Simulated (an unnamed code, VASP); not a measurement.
# Two plane-wave programs on K2LiPrF6

```
K Pr F Li
1.0
     0.00000    4.26523    4.26523
     4.26523    0.00000    4.26523
     4.26523    4.26523    0.00000
K Pr F Li
2 1 6 1
Direct
  0.25000 0.25000 0.25000
  0.75000 0.75000 0.75000
  0.00000 0.00000 0.00000
  0.76580 0.23420 0.23420
  0.23420 0.76580 0.23420
  0.23420 0.76580 0.76580
  0.76580 0.23420 0.76580
  0.23420 0.23420 0.76580
  0.76580 0.76580 0.23420
  0.50000 0.50000 0.50000
```

Alike in both runs: task single point; functional PBE; k mesh 5 × 5 × 5; occupations fermi-dirac, width 0.0235 eV; no spin polarisation.

```csv
,VASP,unnamed code
version,VASP 6.6.1,unnamed code
potentials or method,"VASP PAW PBE potentials, release 64 (K_sv, Pr, F, Li_sv)",PAW plane waves
plane-wave cutoff (eV),520,420
valence electrons in the cell,76,76
```

```tsv
	VASP	unnamed code	unnamed code less VASP
rms of the force components (eV/Å)	2.549	2.515	-0.0339
```

Atom by atom the forces differ by 0.034 eV/Å (rms over components).

Caveats: the run has no spin polarisation; without U or exact exchange the f levels are misplaced, which can close gaps and shift moments and volumes; forces of over 1 eV/Å show positions far from the minimum, so gaps and moduli don't describe the material at rest. Spin-orbit coupling is left out, which matters for the levels of Pr. Spin polarisation is off, so any magnetic state and its effect on volume and gap are missing.
